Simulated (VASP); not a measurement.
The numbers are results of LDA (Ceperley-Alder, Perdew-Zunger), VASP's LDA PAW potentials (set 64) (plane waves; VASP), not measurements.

VASP input:

### POSCAR
```
HgS
1
   -0.0000000000     2.8070513404     2.8070513404
    2.8070513404    -0.0000000000     2.8070513404
    2.8070513404     2.8070513404     0.0000000000
Hg S
1 1
Direct
  0.0000000000   0.0000000000   0.0000000000
  0.2500000000   0.2500000000   0.2500000000
```

**INCAR**
```
SYSTEM = HgS
PREC = Accurate; ENCUT = 500; LREAL = F
LASPH = T
EDIFF = 1E-6; NELM = 100; ALGO = Normal
LMAXMIX = 6
ISMEAR = 1; SIGMA = 0.1
IBRION = 2; NSW = 40; ISIF = 3
EDIFFG = -0.02; PSTRESS = 100
LWAVE = F; LCHARG = F
```

**KPOINTS**
```
K-points
0
Gamma
 11 11 11
```

POTCAR, in this order: Hg S (LDA.64 set). Program: vasp_std.

The resulting files:

File OUTCAR:
```
 ion  position               nearest neighbor table
   1  0.000  0.000  0.000-   2 2.43   2 2.43   2 2.43   2 2.43
   2  0.250  0.250  0.250-   1 2.43   1 2.43   1 2.43   1 2.43
  LATTYP: Found a face centered cubic cell.
 ALAT       =     5.6141026808
 Subroutine PRICEL returns:
 Original cell was already a primitive cell.
 Subroutine GETGRP returns: Found 24 space group operations
The static configuration has the point symmetry T_d .
The dynamic configuration has the point symmetry T_d .
 Subroutine INISYM returns: Found 24 space group operations
 Subroutine IBZKPT returns following result:
 Found     56 irreducible k-points:

 Following reciprocal coordinates:
            Coordinates               Weight
  0.000000  0.000000  0.000000      1.000000
  0.090909  0.000000  0.000000      8.000000
  0.181818  0.000000  0.000000      8.000000
  0.272727  0.000000  0.000000      8.000000
  0.363636  0.000000  0.000000      8.000000
  0.454545  0.000000  0.000000      8.000000
  0.090909  0.090909  0.000000      6.000000
  0.181818  0.090909  0.000000     24.000000
  0.272727  0.090909  0.000000     24.000000
...
```

OSZICAR:
```
       N       E                     dE             d eps       ncg     rms          rms(c)
DAV:   1     0.115498645509E+03    0.11550E+03   -0.90057E+03  1480   0.125E+03
DAV:   2    -0.153162450795E+01   -0.11703E+03   -0.11088E+03  1641   0.294E+02
DAV:   3    -0.625236426347E+01   -0.47207E+01   -0.47017E+01  1771   0.608E+01
DAV:   4    -0.628836598409E+01   -0.36002E-01   -0.35985E-01  1621   0.552E+00
DAV:   5    -0.628886415284E+01   -0.49817E-03   -0.49816E-03  1776   0.648E-01    0.149E+01
DAV:   6    -0.585597687438E+01    0.43289E+00   -0.89436E-01  2179   0.156E+01    0.106E+01
DAV:   7    -0.583481036250E+01    0.21167E-01   -0.21125E-01  1511   0.408E+00    0.365E+00
DAV:   8    -0.582957823868E+01    0.52321E-02   -0.30502E-02  1546   0.266E+00    0.321E-01
DAV:   9    -0.582920397301E+01    0.37427E-03   -0.28898E-03  1711   0.934E-01    0.827E-02
DAV:  10    -0.582919614395E+01    0.78291E-05   -0.14869E-04  1589   0.149E-01    0.493E-02
DAV:  11    -0.582919662926E+01   -0.48530E-06   -0.37378E-05  1636   0.836E-02    0.177E-02
DAV:  12    -0.582919507989E+01    0.15494E-05   -0.73786E-06  1589   0.380E-02    0.691E-03
DAV:  13    -0.582919517153E+01   -0.91643E-07   -0.84532E-07   758   0.716E-03
   1 F= -.30681693E+01 E0= -.30682239E+01  d E =-.306817E+01
```

**OUTCAR**
```
------------------------ aborting loop because EDIFF is reached ----------------------------------------
  FORCE on cell =-STRESS in cart. coord.  units (eV):
  Direction    XX          YY          ZZ          XY          YZ          ZX
  --------------------------------------------------------------------------------------
  Total        2.7438873      2.7438873      2.7438873      0.0000000      0.0000000     -0.0000000
  in kB       99.3792656     99.3792656     99.3792656      0.0000000      0.0000000     -0.0000000
  external PRESSURE =      -0.6207344 kB  Pullay stress =     100.0000000 kB
  volume of cell :       44.24
      direct lattice vectors                 reciprocal lattice vectors
     0.000000000  2.807051340  2.807051340    -0.178122855  0.178122855  0.178122855
     2.807051340  0.000000000  2.807051340     0.178122855 -0.178122855  0.178122855
     2.807051340  2.807051340  0.000000000     0.178122855  0.178122855 -0.178122855
  FREE ENERGIE OF THE ION-ELECTRON SYSTEM (eV)
  ---------------------------------------------------
  free  energy   TOTEN  =        -5.8291951715 eV

  energy  without entropy=       -5.8293591892  energy(sigma->0) =       -5.82924984
  enthalpy is  TOTEN    =        -3.0681692698 eV   P V=        2.7610259017

 reached required accuracy - stopping structural energy minimisation
```
(Selected blocks of OUTCAR.)

The compound is HgS in the zinc blende structure, metacinnabar; cinnabar is the stable form. It was relaxed first under an external pressure of 10 GPa.
